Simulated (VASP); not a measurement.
Input:

```
CELL_PARAMETERS angstrom
      1.71208    -2.96541     0.00000
      1.71208     2.96541     0.00000
      0.00000     0.00000     6.10436
ATOMIC_POSITIONS crystal
  Ti 0.00000 0.00000 0.00000
  S  0.33333 0.66667 0.22999
  S  0.66667 0.33333 0.77001
```

Method: MS2 meta-GGA, VASP's PBE PAW potentials (set 64) (plane waves; VASP). Settings: 520 eV cut-off, 8×8×4 Γ-centred mesh, tetrahedra with Blöchl corrections, potentials Ti_sv S.

The cores are frozen, which limits the accuracy of field gradients.

**Question.** Give the principal components of the electric field gradient (V/Å²) and the asymmetry η at each nucleus.

**Answer.** 
| atom | Vxx | Vyy | Vzz | η |
|---|---|---|---|---|
| Ti1 | 7.8 | 7.8 | -15.5 | 0.00 |
| S2 | 7.0 | 7.0 | -14.1 | 0.00 |
| S3 | 7.0 | 7.0 | -14.1 | 0.00 |

The compound is TiS2 in the 1T layered structure. It was relaxed first, which changed the volume by +8 %.
